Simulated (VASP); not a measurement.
All values below come from PBE GGA with D3 dispersion (zero damping), VASP's PBE PAW potentials (set 64) (plane waves; VASP 6.6.1).

Input for VASP

**POSCAR**
```
MoSe2
1
    1.6133619556    -2.7944252926     0.0000000000
    1.6133619556     2.7944252926     0.0000000000
    0.0000000000     0.0000000000    12.6938484974
Mo Se
2 4
Direct
  0.3333330000   0.6666670000   0.2500000000
  0.6666670000   0.3333330000   0.7500000000
  0.3333330000   0.6666670000   0.8791172314
  0.6666670000   0.3333330000   0.3791172314
  0.6666670000   0.3333330000   0.1208827686
  0.3333330000   0.6666670000   0.6208827686
```

KPOINTS:
```
Automatic mesh
0
Gamma
8 8 2
0 0 0
```

### INCAR
```
ALGO  =  Normal
EDIFF  =  1E-7
EDIFFG  =  -0.01
ENCUT  =  520
GGA  =  PE
IBRION  =  2
ISIF  =  4
ISMEAR  =  0
IVDW  =  11
LASPH  =  T
LCHARG  =  F
LMAXMIX  =  4
LREAL  =  F
LWAVE  =  F
NELM  =  100
NSW  =  30
PREC  =  Accurate
SIGMA  =  0.05
SYSTEM  =  MoSe2
```

POTCAR, in this order: Mo_sv Se (PBE.64 set). Program: vasp_std.

What will the output report for the number of irreducible k-points (NKPTS), largest plane-wave count, number of space-group operations, FFT grid (NGX, NGY, NGZ)?

```json
{
 "number of irreducible k-points (NKPTS)": "20",
 "largest_plane_wave_count": "3112",
 "number_of_space_group_operations": "24",
 "FFT grid (NGX, NGY, NGZ)": "24 × 24 × 96"
}
```

The compound is MoSe2 in the 2H layered structure. This cell is one point of a volume scan, at 0.94 of the reference volume. Symmetry was kept, so distortions that lower it aren't found.
